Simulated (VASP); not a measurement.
# XPS shifts in Ga4CuN3, part 3 of 3

Which atoms of Ga4CuN3 bind their core electrons more tightly, and does the hole change the order?

VASP 6.6.1, plane waves and PAW; the level of theory is named at each step.

Still holding for the runs below: This run allows spin, but its moments start at zero, where symmetry between the spins tends to hold them, although Cu can carry a moment.

So far. Step 4 (Core hole, atom Ga3, shell 2p): This is the reference for holes on Ga. Step 5 (Core hole, atom Ga4, shell 2p): Against the hole on Ga3 the energy differs by -0.75 eV.

## (6) Core hole, atom N7, shell 1s

This step: final-state core hole with the electron kept at the Fermi level, PBEsol, zero-moment start; plane waves and PAW (N, Cu, Ga_d, N) (VASP 6.6.1).

System of this step: Ga4CuN3. The cell holds 8 atoms: 3 N, 1 Cu and 4 Ga. Its edges and angles: a = 6.420 Å, b = 6.420 Å, c = 14.632 Å, α = 90.0°, β = 90.0°, γ = 120.0°. It derives from GaN. In the sheet, Cu replaces an atom. Vacuum lies along c.

A core electron of N7 (1s) is moved to the Fermi level; this atom comes first in POSCAR as a species of its own.

INCAR

```
SYSTEM = Ga4CuN3
PREC = Normal
ENCUT = 400
EDIFF = 1E-05
NELM = 120
ISMEAR = 0
SIGMA = 0.1
LREAL = Auto
ALGO = Fast
GGA = PS
NBANDS = 52
ISPIN = 2
MAGMOM = 0 0 0 0 0 0 0 0
LASPH = .TRUE.
LMAXMIX = 4
LWAVE = .FALSE.
LCHARG = .FALSE.
KPAR = 2
NCORE = 2
ICORELEVEL = 2
CLNT = 1
CLN = 1
CLL = 0
CLZ = 1
ISIF = 0
```

POSCAR

```
Ga4CuN3
1.0
    6.4200000000      0.0000000000      0.0000000000
   -3.2100000000      5.5598830923      0.0000000000
    0.0000000000      0.0000000000     14.6316949909
N Cu Ga N
1 1 4 2
Direct
    0.3317539375      0.6640393568      0.4637079057
    0.8322095778      0.6650991760      0.5718613646
    0.6586203507      0.8392968820      0.4873650415
    0.1657198899      0.3318318643      0.4690608426
    0.6620420001      0.3242650072      0.4805758293
    0.1735621187      0.8356135866      0.4809614846
    0.3319266821      0.1656786736      0.4633752516
    0.8333984021      0.1656567445      0.4629661841
```

KPOINTS

```
Automatic mesh
0
Gamma
4 4 1
0 0 0
```

The projector-augmented-wave data sets are N, Cu, Ga_d and N (PBE family, release 64).

Started as:

```sh
mpirun -np 4 vasp_std
```

Output:

```text
[banner, memory and clock lines left out]
running    4 mpi-ranks, on    1 nodes
[...]
[... a notice as in an earlier step ...]

 [... a notice as in an earlier step ...]

 LDA part: xc-table for (Slater+PW92), standard interpolation
 POSCAR, INCAR and KPOINTS ok, starting setup
[...]
entering main loop
       N       E                     dE             d eps       ncg     rms          rms(c)
DAV:   1     0.559426977886E+03    0.55943E+03   -0.30906E+04  2232   0.126E+03
DAV:   2    -0.572270908090E+01   -0.56515E+03   -0.52754E+03  2480   0.338E+02
DAV:   3    -0.149231903867E+03   -0.14351E+03   -0.13999E+03  3140   0.165E+02
DAV:   4    -0.159645011651E+03   -0.10413E+02   -0.10261E+02  2584   0.516E+01
[...]
RMM:  22    -0.134061272096E+03   -0.10622E-03   -0.25540E-05  1929   0.176E-02    0.658E-03
RMM:  23    -0.134061303923E+03   -0.31827E-04   -0.74870E-06  1752   0.127E-02    0.367E-03
RMM:  24    -0.134061310598E+03   -0.66745E-05   -0.28654E-06  1484   0.751E-03
   1 F= -.13406131E+03 E0= -.13404855E+03  d E =-.255188E-01  mag=    -0.0021
```

The job ended after 2.3 min (4 MPI ranks of Intel Xeon Platinum 8175M at 2.50GHz (Skylake/Cascade Lake), shared host; peak memory 1.2 GiB).

From OUTCAR (step 6):

```text
 POSITION                                       TOTAL-FORCE (eV/Angst)
 -----------------------------------------------------------------------------------
     -0.00171      3.69198      6.78483         0.091443     -0.448937     -0.896095
      3.20782      3.69787      8.36730        -0.053374      0.095154     -0.222782
      1.53420      4.66639      7.13098         1.467030     -0.294549      0.997781
     -0.00126      1.84495      6.86316        -0.023527     -0.799534      0.045063
      3.20942      1.80288      7.03164         0.054394      0.825117      0.076475
     -1.56805      4.64591      7.03728        -1.583628     -0.337019      0.645252
      1.59914      0.92115      6.77997         0.115773      0.483819     -0.294111
      4.81866      0.92103      6.77398        -0.068112      0.475949     -0.351583
 -----------------------------------------------------------------------------------
    total drift:                                0.005748      0.003084     -0.081414

  FREE ENERGIE OF THE ION-ELECTRON SYSTEM (eV)
  ---------------------------------------------------
  free  energy   TOTEN  =      -134.0613105980 eV

  energy  without entropy=     -134.0357917682  energy(sigma->0) =     -134.04855118

[... 2 parts as in an earlier step ...]

[... 1 further part left out ...]
[key lines of the parts left out:]
E-fermi :  -1.5170
```

This is the reference for holes on N.

## (7) Core hole, atom N8, shell 1s

The same hole on the next atom.

INCAR is that of step 6.

POSCAR: that of step 6 with these lines changed.

```diff
@@ -8,3 +8,3 @@
 Direct
-    0.3317539375      0.6640393568      0.4637079057
+    0.8333984021      0.1656567445      0.4629661841
     0.8322095778      0.6650991760      0.5718613646
@@ -15,2 +15,2 @@
     0.3319266821      0.1656786736      0.4633752516
-    0.8333984021      0.1656567445      0.4629661841
+    0.3317539375      0.6640393568      0.4637079057
```

KPOINTS is that of step 6.

Started as:

```sh
mpirun -np 4 vasp_std
```

Output:

```text
[... set-up lines as in an earlier step ...]
 entering main loop
       N       E                     dE             d eps       ncg     rms          rms(c)
DAV:   1     0.558481856379E+03    0.55848E+03   -0.30904E+04  2232   0.126E+03
DAV:   2    -0.671225968761E+01   -0.56519E+03   -0.52796E+03  2476   0.338E+02
DAV:   3    -0.149079355475E+03   -0.14237E+03   -0.13887E+03  3120   0.164E+02
DAV:   4    -0.159674506575E+03   -0.10595E+02   -0.10451E+02  2584   0.521E+01
[...]
RMM:  22    -0.134064140669E+03   -0.91418E-04   -0.26448E-05  1976   0.181E-02    0.703E-03
RMM:  23    -0.134064173738E+03   -0.33069E-04   -0.78711E-06  1742   0.138E-02    0.442E-03
RMM:  24    -0.134064181780E+03   -0.80423E-05   -0.35055E-06  1518   0.805E-03
   1 F= -.13406418E+03 E0= -.13405172E+03  d E =-.249228E-01  mag=    -0.0070
```

It took 2.3 min on 4 MPI ranks; peak memory 1.2 GiB.

Parts of OUTCAR (step 7):

```text
 POSITION                                       TOTAL-FORCE (eV/Angst)
 -----------------------------------------------------------------------------------
      4.81866      0.92103      6.77398         0.430670      0.162056     -0.899280
      3.20782      3.69787      8.36730        -0.103175      0.007630     -0.222823
      1.53420      4.66639      7.13098         0.982536     -1.128795      1.001675
     -0.00126      1.84495      6.86316         0.666872      0.398063      0.049861
      3.20942      1.80288      7.03164        -0.469166      1.534584      0.634836
     -1.56805      4.64591      7.03728        -0.707034     -0.436873      0.088945
      1.59914      0.92115      6.77997        -0.374621     -0.365734     -0.293777
     -0.00171      3.69198      6.78483        -0.426081     -0.170930     -0.359436
 -----------------------------------------------------------------------------------
    total drift:                                0.001737     -0.003544     -0.089820

  FREE ENERGIE OF THE ION-ELECTRON SYSTEM (eV)
  ---------------------------------------------------
  free  energy   TOTEN  =      -134.0641817802 eV

  energy  without entropy=     -134.0392590094  energy(sigma->0) =     -134.05172039

[... 2 parts as in an earlier step ...]

[... 1 further part left out ...]
[key lines of the parts left out:]
E-fermi :  -1.5159
```

Against the hole on N7 the energy differs by -0.00 eV.

## (8) Summary

This step: core-level shifts, PBEsol; plane waves and PAW (VASP 6.6.1).

No new run; the numbers come from the runs before.

A positive shift is a higher binding energy. Cost is wall time times ranks on a shared host. Core-level shifts:

| atom | region | shell | Kohn-Sham level below the Fermi level (eV) | initial-state shift (eV) | final-state shift (eV) | shifts are from | cost (core minutes) |
| --- | --- | --- | --- | --- | --- | --- | --- |
| Ga3 | far | 2p | 1094 | 0 | 0 | Ga3 | 8.6 |
| Ga4 | centre | 2p | 1094 | 0.0603 | -0.7507 | Ga3 | 10.93 |
| N7 | next shell | 1s | 377.3 | 0 | 0 | N7 | 9.2 |
| N8 | next shell | 1s | 377.3 | 3.00e-4 | -0.003169 | N7 | 9.33 |

## (9) Outcome

```yaml
ga4_2p_centre_from_ga3: initial state +0.06 eV, final state -0.75 eV
```

**Reading.** Against Ga3, Ga4 is shifted by +0.06 eV in the initial state and by -0.75 eV with the hole, a change of sign (energies extrapolated to zero smearing). N8 has the level of the reference atom in both states, as equivalent sites do. Only these atoms were given a hole, so other sites aren't ranked. The difference of the two pictures holds the screening of the hole, but also the cell's limits: holes repeat 6.4 Å apart, and the electron from the core stays in the cell. Cell size, mesh and smearing weren't varied between the hole runs, and no dipole correction was applied to the slab. On their mesh the free atoms carry forces of up to 0.19 eV/Å, since the relaxation used another. The other core electrons are frozen, spin-orbit splitting and multiplets are absent, and only shifts between atoms of one element are meaningful. Not tabulated here, as repeats of values shown or as unfit to read for their mesh, reference level or band range: core levels (core hole).

[Lines on the potential files, build, host, timing and source positions are cut from VASP's logs without a mark.]

[Logs are printed without paths, hosts, clocks, repeated set-up lines and the standing remarks that a program may print on its own settings, such as how far it seeks lower states.]

[Hosts, paths, dates, database ids (printed as entryN), source tags and the programs' standing remarks are cut or masked in the printed files.]
